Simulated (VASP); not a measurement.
Computed with PBE GGA, VASP's PBE PAW potentials (set 64) (plane waves; VASP).

The input files of a VASP run:

### KPOINTS
```
Automatic mesh
0
Gamma
10 10 5
0 0 0
```

File POSCAR:
```
GaN
3.1203680
  1.0000000000   0.0000000000   0.0000000000
 -0.5000000000   0.8660254175   0.0000000000
  0.0000000000   0.0000000000   1.6282451301
Ga N
2 2
Cartesian
  0.5000005000   0.2886748505   0.8126245795
 -0.0000005000   0.5773505670   1.6267471445
  0.5000005000   0.2886748505   1.4262124743
 -0.0000005000   0.5773505670   0.6120899093
```

**INCAR**
```
EDIFF = 1E-6
ISMEAR = 0   ! Gaussian
ISIF = 2
NELM = 100
LCHARG = F
LMAXMIX = 4
GGA = PE
LWAVE = F
SIGMA = 0.01   ! width (eV)
LREAL = F   ! projection in real space or not
LASPH = T   ! aspherical one-centre terms
SYSTEM = GaN
ENCUT = 400   ! plane-wave cut-off (eV)
PREC = Accurate
ALGO = Normal   ! blocked Davidson
```

POTCAR, in this order: Ga_d N (PBE.64 set). Program: vasp_std.

Output

### OSZICAR
```
       N       E                     dE             d eps       ncg     rms          rms(c)
DAV:   1     0.244892575887E+03    0.24489E+03   -0.16037E+04  2006   0.268E+03
DAV:   2     0.314981401868E+00   -0.24458E+03   -0.23702E+03  2062   0.464E+02
DAV:   3    -0.272406773564E+02   -0.27556E+02   -0.27391E+02  2088   0.139E+02
DAV:   4    -0.282663741544E+02   -0.10257E+01   -0.10237E+01  2592   0.279E+01
DAV:   5    -0.282787730229E+02   -0.12399E-01   -0.12395E-01  2088   0.291E+00    0.112E+01
DAV:   6    -0.239784619443E+02    0.43003E+01   -0.15213E+01  3292   0.599E+01    0.325E+00
DAV:   7    -0.241054147125E+02   -0.12695E+00   -0.19146E+00  2052   0.104E+01    0.288E+00
DAV:   8    -0.241034759089E+02    0.19388E-02   -0.26312E-01  2746   0.902E+00    0.813E-01
DAV:   9    -0.240819061831E+02    0.21570E-01   -0.10615E-01  3302   0.591E+00    0.314E-01
DAV:  10    -0.240827460926E+02   -0.83991E-03   -0.60005E-03  2004   0.732E-01    0.939E-02
DAV:  11    -0.240827448722E+02    0.12204E-05   -0.10514E-03  2886   0.697E-01    0.139E-02
DAV:  12    -0.240827551329E+02   -0.10261E-04   -0.11539E-04  2232   0.131E-01    0.123E-02
DAV:  13    -0.240827551232E+02    0.97407E-08   -0.19403E-05  3054   0.593E-02    0.310E-03
DAV:  14    -0.240827556017E+02   -0.47855E-06   -0.74224E-06  2066   0.201E-02
   1 F= -.24082756E+02 E0= -.24082756E+02  d E =-.194531E-54
```

### OUTCAR
```
------------------------ aborting loop because EDIFF is reached ----------------------------------------
  FORCE on cell =-STRESS in cart. coord.  units (eV):
  Direction    XX          YY          ZZ          XY          YZ          ZX
  --------------------------------------------------------------------------------------
  Total        4.2349406      4.2349407      4.2601453      0.0000000      0.0000000      0.0000000
  in kB      158.3762400    158.3762451    159.3188362      0.0000000      0.0000000      0.0000000
  external PRESSURE =     158.6904404 kB  Pullay stress =       0.0000000 kB
  volume of cell :       42.84
      direct lattice vectors                 reciprocal lattice vectors
     3.120368000  0.000000000  0.000000000     0.320475021  0.185026337  0.000000000
    -1.560184000  2.702318000  0.000000000     0.000000000  0.370052673  0.000000000
     0.000000000  0.000000000  5.080724000     0.000000000  0.000000000  0.196822343
  FREE ENERGIE OF THE ION-ELECTRON SYSTEM (eV)
  ---------------------------------------------------
  free  energy   TOTEN  =       -24.0827556017 eV

  energy  without entropy=      -24.0827556017  energy(sigma->0) =      -24.08275560
```
(Selected blocks of OUTCAR.)

File OUTCAR:
```
 val. band max:        6.0472701386   @ k =   0.0000   0.0000   0.0000

 cond. band min:       8.3831033506   @ k =   0.0000   0.0000   0.0000


 Fermi energy:         6.1546286566

 k-point     1 :       0.0000    0.0000    0.0000
  band No.  band energies     occupation
      1     -10.5169      2.00000
      2      -9.3822      2.00000
      3      -7.4562      2.00000
      4      -7.4392      2.00000
      5      -7.4392      2.00000
      6      -7.3645      2.00000
      7      -7.3645      2.00000
      8      -7.1273      2.00000
      9      -7.1272      2.00000
     10      -7.0100      2.00000
     11      -7.0100      2.00000
     12      -5.7851      2.00000
     13      -1.4477      2.00000
     14       4.9294      2.00000
     15       4.9295      2.00000
     16       6.0045      2.00000
     17       6.0473      2.00000
     18       6.0473      2.00000
     19       8.3831      0.00000
     20      10.7172      0.00000
     21      15.6229      0.00000
     22      16.3096      0.00000

 k-point     2 :       0.1000    0.0000    0.0000
  band No.  band energies     occupation
      1     -10.4063      2.00000
      2      -9.3498      2.00000
      3      -7.4461      2.00000
      4      -7.4220      2.00000
      5      -7.4096      2.00000
      6      -7.3515      2.00000
      7      -7.3408      2.00000
      8      -7.1377      2.00000
      9      -7.1284      2.00000
     10      -7.0317      2.00000
     11      -7.0071      2.00000
     12      -5.7117      2.00000
     13      -1.2942      2.00000
     14       4.1863      2.00000
     15       4.7075      2.00000
     16       5.2467      2.00000
     17       5.8997      2.00000
     18       5.9528      2.00000
     19       9.1042      0.00000
     20      11.3288      0.00000
     21      15.2686      0.00000
     22      15.6768      0.00000

 k-point     3 :       0.2000    0.0000    0.0000
  band No.  band energies     occupation
      1     -10.1132      2.00000
...
```

At this cut-off the stress carries a Pulay error, which pulls relaxed volumes low.

The structure is wurtzite GaN from a computed database's entry, with its cell scaled. The cell is strongly compressed, as the large positive pressure shows, so the energy and band gap aren't those of GaN at its equilibrium volume.
